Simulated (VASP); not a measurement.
A convergence study with VASP on PbF$_{2}$ (fluorite): one setting is varied, all else stays as given below, so the limit is that of these other settings.

```
CELL_PARAMETERS angstrom
      0.00000     2.97000     2.97000
      2.97000     0.00000     2.97000
      2.97000     2.97000     0.00000
ATOMIC_POSITIONS crystal
  Pb 0.00000 0.00000 0.00000
  F  0.25000 0.25000 0.25000
  F  0.75000 0.75000 0.75000
```

Calculation: PBE GGA, VASP's PBE PAW potentials (set 64) (plane waves; VASP). The tightest run used: 700 eV cut-off, 11×11×11 Monkhorst-Pack mesh, Gaussian smearing of 0.050 eV, potentials Pb_d F.

```json
[
 {"setting": "1×1×1 mesh", "E (eV/atom)": "-4.6194", "pressure (GPa)": "3.96", "irreducible k-points": "1"},
 {"setting": "2×2×2 mesh", "E (eV/atom)": "-4.7834", "pressure (GPa)": "1.88", "irreducible k-points": "2"},
 {"setting": "3×3×3 mesh", "E (eV/atom)": "-4.7822", "pressure (GPa)": "1.90", "irreducible k-points": "4"}
]
```

Task: These are the cheaper rows. Estimate the results at 11×11×11 mesh, and how far the last row shown lies from them.

Result: 
| quantity | tightest run | last row shown is off by |
|---|---|---|
| E (eV/atom) | -4.7824 | 0.0002 |
| pressure (GPa) | 1.90 | 0.00 |

Left out are rungs that failed or repeat a setting and relaxations that didn't move; long series are thinned to 24 rows.

The compound is PbF2 in the fluorite structure, the β form. The cell was not relaxed at this level.
